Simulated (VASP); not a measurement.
# SrGe3Pt (Pm-3m) in VASP: a series of runs, part 2 of 2

VASP 6.6.1. The steps go on from the part before.

## (3) Relaxation of cell and atoms, r2SCAN

This run uses another cell than the first one, of 20.09 Å³/atom.

File POSCAR:

```
SrGe3Pt
1.0
    4.6487605968      0.0000000000      0.0000000000
    0.0000000000      4.6487605968      0.0000000000
    0.0000000000      0.0000000000      4.6487605968
Sr Ge Pt
1 3 1
Direct
    0.0000000000      0.0000000000      0.0000000000
    0.0000000000      0.5000000000      0.5000000000
    0.5000000000      0.0000000000      0.5000000000
    0.5000000000      0.5000000000      0.0000000000
    0.5000000000      0.5000000000      0.5000000000
```

File INCAR.step1:

```
SYSTEM = SrGe3Pt
PREC = Accurate ; ENCUT = 600
ISMEAR = 0 ; SIGMA = 0.1
LREAL = .FALSE. ; LASPH = .TRUE.
NELM = 60 ; GGA = PE
ALGO = Normal ; EDIFF = 1E-4
LWAVE = .TRUE. ; LCHARG = .FALSE.
```

File INCAR.step2:

```
SYSTEM = SrGe3Pt
PREC = Accurate ; ENCUT = 600
EDIFF = 1E-6 ; ISMEAR = 0
SIGMA = 0.1 ; LREAL = .FALSE.
LASPH = .TRUE. ; NELM = 60
ALGO = Normal ; ISIF = 3
LWAVE = .FALSE. ; LCHARG = .FALSE.
METAGGA = R2SCAN ; LMIXTAU = .TRUE.
IBRION = 2 ; NSW = 90
EDIFFG = -0.04 ; ISTART = 1
```

File KPOINTS:

```
regular mesh
0
G
  4 4 4
  0 0 0
```

Potentials or basis: VASP PAW PBE potentials, release 64 (Sr_sv, Ge_d, Pt).

The run is started by

```
> cat potpaw_PBE.64/Sr_sv/POTCAR potpaw_PBE.64/Ge_d/POTCAR potpaw_PBE.64/Pt/POTCAR > POTCAR
> cp INCAR.step1 INCAR
> mpirun -np 1 vasp_std > vasp.out
> cp INCAR.step2 INCAR
> mpirun -np 1 vasp_std > vasp.out
```

OUTCAR:

```text
SYSTEM = SrGe3Pt
   PREC = Accurate
   ENCUT = 600
   EDIFF = 1E-6
   ISMEAR = 0
   LREAL = .FALSE.
   LASPH = .TRUE.
   NELM = 60
   ISIF = 3
   METAGGA = R2SCAN
   IBRION = 2
   NSW = 90
   EDIFFG = -0.04
   ISTART = 1

 ion  position               nearest neighbor table
   1  0.000  0.000  0.000-   2 3.29   3 3.29   4 3.29   2 3.29   3 3.29   2 3.29   4 3.29   2 3.29
                             3 3.29   4 3.29   3 3.29   4 3.29   5 4.03   5 4.03   5 4.03   5 4.03
   2  0.000  0.500  0.500-   5 2.32   5 2.32   1 3.29   1 3.29   1 3.29   1 3.29
   3  0.500  0.000  0.500-   5 2.32   5 2.32   1 3.29   1 3.29   1 3.29   1 3.29
   4  0.500  0.500  0.000-   5 2.32   5 2.32   1 3.29   1 3.29   1 3.29   1 3.29
   5  0.500  0.500  0.500-   2 2.32   3 2.32   4 2.32   4 2.32   3 2.32   2 2.32   1 4.03   1 4.03
                             1 4.03   1 4.03   1 4.03   1 4.03   1 4.03   1 4.03

  LATTYP: Found a simple cubic cell.
 ALAT       =     4.6487605968

  Lattice vectors:

 A1 = (   4.6487605968,   0.0000000000,   0.0000000000)
 A2 = (   0.0000000000,   4.6487605968,   0.0000000000)
 A3 = (   0.0000000000,   0.0000000000,   4.6487605968)

Analysis of symmetry for initial positions (statically):
=====================================================================
 Subroutine PRICEL returns:
 Original cell was already a primitive cell.

 Routine SETGRP: Setting up the symmetry group for a
 simple cubic supercell.

 Subroutine GETGRP returns: Found 48 space group operations
 (whereof 48 operations were pure point group operations)
 out of a pool of 48 trial point group operations.

The static configuration has the point symmetry O_h .

Analysis of symmetry for dynamics (positions and initial velocities):
=====================================================================
 Subroutine PRICEL returns:
 Original cell was already a primitive cell.

 Routine SETGRP: Setting up the symmetry group for a
 simple cubic supercell.

 Subroutine GETGRP returns: Found 48 space group operations
 (whereof 48 operations were pure point group operations)
 out of a pool of 48 trial point group operations.

The dynamic configuration has the point symmetry O_h .

 Subroutine INISYM returns: Found 48 space group operations
 (whereof 48 operations are pure point group operations),
 and found     1 'primitive' translations

----------------------------------------------------------------------------------------

                                     Primitive cell

  volume of cell :     100.4642

  direct lattice vectors                    reciprocal lattice vectors
     4.648760597  0.000000000  0.000000000     0.215111099  0.000000000  0.000000000
     0.000000000  4.648760597  0.000000000     0.000000000  0.215111099  0.000000000
     0.000000000  0.000000000  4.648760597     0.000000000  0.000000000  0.215111099

  length of vectors
     4.648760597  4.648760597  4.648760597     0.215111099  0.215111099  0.215111099

  position of ions in fractional coordinates (direct lattice)
     0.000000000  0.000000000  0.000000000
     0.000000000  0.500000000  0.500000000
     0.500000000  0.000000000  0.500000000
     0.500000000  0.500000000  0.000000000
     0.500000000  0.500000000  0.500000000

  ion indices of the primitive-cell ions
   primitive index   ion index
                 1           1
                 2           2
                 3           3
                 4           4
                 5           5

[... 38 lines left out ...]
   k-points           NKPTS =     10   k-points in BZ     NKDIM =     10   number of bands    NBANDS=     37
   number of dos      NEDOS =    301   number of ions     NIONS =      5
   total plane-waves  NPLWV =  64000
   dimension x,y,z NGX =    40 NGY =   40 NGZ =   40
   dimension x,y,z NGXF=    80 NGYF=   80 NGZF=   80
   ions per type =               1   3   1
   NGX,Y,Z   is equivalent  to a cutoff of  14.30, 14.30, 14.30 a.u.
   NGXF,Y,Z  is equivalent  to a cutoff of  28.61, 28.61, 28.61 a.u.
 SYSTEM =  SrGe3Pt
   PREC   = accura    normal or accurate (medium, high low for compatibility)
   ISTART =      1    job   : 0-new  1-cont  2-samecut
   ICHARG =      0    charge: 1-file 2-atom 10-const
   ISPIN  =      1    spin polarized calculation?
   LNONCOLLINEAR =      F non collinear calculations
   LSORBIT =      F    spin-orbit coupling
   LASPH  =      T    aspherical Exc in radial PAW
   ENCUT  =  600.0 eV  44.10 Ry    6.64 a.u.   9.28  9.28  9.28*2*pi/ulx,y,z
   NELM   =     60;   NELMIN=  2; NELMDL=  0     # of ELM steps
   EDIFF  = 0.1E-05   stopping-criterion for ELM
   LREAL  =      F    real-space projection
   EDIFFG = -.4E-01   stopping-criterion for IOM
   NSW    =     90    number of steps for IOM
   IBRION =      2    ionic relax: 0-MD 1-quasi-New 2-CG
   NFREE  =      1    steps in history (QN), initial steepest desc. (CG)
   ISIF   =      3    stress and relaxation
   ISYM   =      2    0-nonsym 1-usesym 2-fastsym
   POTIM  = 0.5000    time-step for ionic-motion
   TEBEG  =    0.0;   TEEND  =   0.0 temperature during run
   PSTRESS=    0.0 pullay stress
   NELECT =      62.0000    total number of electrons
   NUPDOWN=      -1.0000    fix difference up-down
   EMIN   =  10.00;   EMAX   =-10.00  energy-range for DOS
   EFERMI =   0.00;   METHOD = LEGACY
   ISMEAR =     0;   SIGMA  =   0.10  broadening in eV -4-tet -1-fermi 0-gaus
   EFERMI_NEDOS =   21; number of points for ismear=-14 and -15
   IALGO  =     38    algorithm
   IMIX   =      4    mixing-type and parameters
     AMIX     =   0.40;   BMIX     =  1.00
     AMIX_MAG =   1.60;   BMIX_MAG =  1.00
  volume/ion in A,a.u.               =      20.09       135.59
  Fermi-wavevector in a.u.,A,eV,Ry     =   1.393803  2.633907 26.431877  1.942688
  Thomas-Fermi vector in A             =   2.517414
   LORBIT       =      0    0 simple, 1 ext, 2 COOP (PROOUT), +10 PAW based schemes
   METAGGA = R2SCAN    functional components
   LHFCALC =     F    Hartree Fock is set to
   AEXX    =    0.0000 exact exchange contribution
   IVDW    =     0    specifies the selected vdW correction
   LEPSILON=     F    determine dielectric tensor
   LRPA    =     F    only Hartree local field effects (RPA)
 conjugate gradient relaxation of ions
 non-spin polarized calculation
 Gauss-broadening in eV      SIGMA  =   0.10
  energy-cutoff  :      600.00
  volume of cell :      100.46
 maximum number of plane-waves:      3407
 NGX is ok and might be reduce to    40
   NGX = 19   NGY = 19   NGZ = 19

--------------------------------------- Ionic step        1  -------------------------------------------

 number of electron      62.0000027 magnetization

 Free energy of the ion-electron system (eV)
  ---------------------------------------------------
  ext. energy  EPLUGINS =         0.00000000
  ---------------------------------------------------
  free energy    TOTEN  =      -106.89882121 eV

  energy without entropy =     -106.89311263  energy(sigma->0) =     -106.89596692

------------------------ aborting loop because EDIFF is reached ----------------------------------------

  FORCE on cell =-STRESS in cart. coord.  units (eV):
  Direction    XX          YY          ZZ          XY          YZ          ZX
  --------------------------------------------------------------------------------------
  -------------------------------------------------------------------------------------
  Total       14.3873312     14.3873312     14.3873312     -0.0000000      0.0000000      0.0000000
  in kB      229.4453597    229.4453597    229.4453597     -0.0000000      0.0000000      0.0000000
  external PRESSURE =     229.4453597 kB  Pullay stress =       0.0000000 kB
[... 26 lines left out ...]
--------------------------------------- Ionic step        2  -------------------------------------------

 number of electron      62.0000011 magnetization

 E-fermi :   3.2936     XC(G=0):  -9.9237

 val. band max:        3.2694021547   @ k =   0.2500   0.0000   0.0000
 cond. band min:       3.4163883113   @ k =   0.5000   0.2500   0.0000
 fundamental gap:      0.1469861566
 Fermi energy:         3.2935554189

 k-point     1 :       0.0000    0.0000    0.0000
  band No.  band energies     occupation
      1     -34.3683      2.00000
      2     -22.0749      2.00000
      3     -22.0749      2.00000
      4     -22.0749      2.00000
      5     -22.0718      2.00000
      6     -22.0718      2.00000
[... 427 lines left out ...]
--------------------------------------- Ionic step        3  -------------------------------------------

 number of electron      61.9999966 magnetization

 Free energy of the ion-electron system (eV)
  ---------------------------------------------------
  ext. energy  EPLUGINS =         0.00000000
  ---------------------------------------------------
  free energy    TOTEN  =      -108.26127993 eV

  energy without entropy =     -108.25458850  energy(sigma->0) =     -108.25793422

 E-fermi :   4.7758     XC(G=0): -10.8285

 val. band max:        4.7074987444   @ k =   0.2500   0.2500   0.0000
 cond. band min:       5.0088965377   @ k =   0.5000   0.2500   0.0000
 fundamental gap:      0.3013977934
 Fermi energy:         4.7757953325

 k-point     1 :       0.0000    0.0000    0.0000
  band No.  band energies     occupation
      1     -32.4187      2.00000
      2     -20.6817      2.00000
      3     -20.6717      2.00000
      4     -20.6717      2.00000
      5     -20.6717      2.00000
      6     -20.6693      2.00000
[... 421 lines left out ...]
  FREE ENERGIE OF THE ION-ELECTRON SYSTEM (eV)
  ---------------------------------------------------
  free  energy   TOTEN  =      -108.2612799324 eV

  energy  without entropy=     -108.2545885032  energy(sigma->0) =     -108.25793422

 reached required accuracy - stopping structural energy minimisation
```

Wall time 9 min (1 thread of Intel Xeon 8259CL, shared host); peak memory 0.3 GiB.

What came out:

```
Free energy                           : -108.2613 eV
Relaxed volume                        : 24.75 Å³/atom
Relaxed cell                          : a = 4.983 Å, b = 4.983 Å, c = 4.983 Å, α = 90.00°, β = 90.00°, γ = 90.00°
Space group after relaxing (to 0.1 Å) : Pm-3m (No. 221)
Energy gained by relaxing             : 272.5 meV/atom
Ionic steps                           : 3
Pressure after relaxing               : -0.2 GPa
Band gap on the k mesh                : zero (bands 31 and 32 overlap by 1.04 eV)
```

The path:
```tsv
step	energy change (eV)	largest force (eV/Å)	pressure (GPa)	volume (Å³)
1	0.0000	0.0000	22.94	100.46
2	-0.5644	0.0000	-8.52	148.38
3	-1.3625	0.0000	-0.24	123.76
```

Final structure:
```
Sr Ge Pt
1.0
     4.98335    0.00000    0.00000
     0.00000    4.98335    0.00000
     0.00000    0.00000    4.98335
Sr Ge Pt
1 3 1
Direct
  0.00000 0.00000 0.00000
  0.00000 0.50000 0.50000
  0.50000 0.00000 0.50000
  0.50000 0.50000 0.00000
  0.50000 0.50000 0.50000
```

Caveat: the volume moved by over 15 % at a fixed basis, so the end points are rough; the PAW data sets were made with another functional, which shifts forces and pressure a little; spin-orbit coupling is left out, which moves the levels of the heavy elements.

The gap in the log of VASP goes by the Fermi energy; the results here count the filled bands.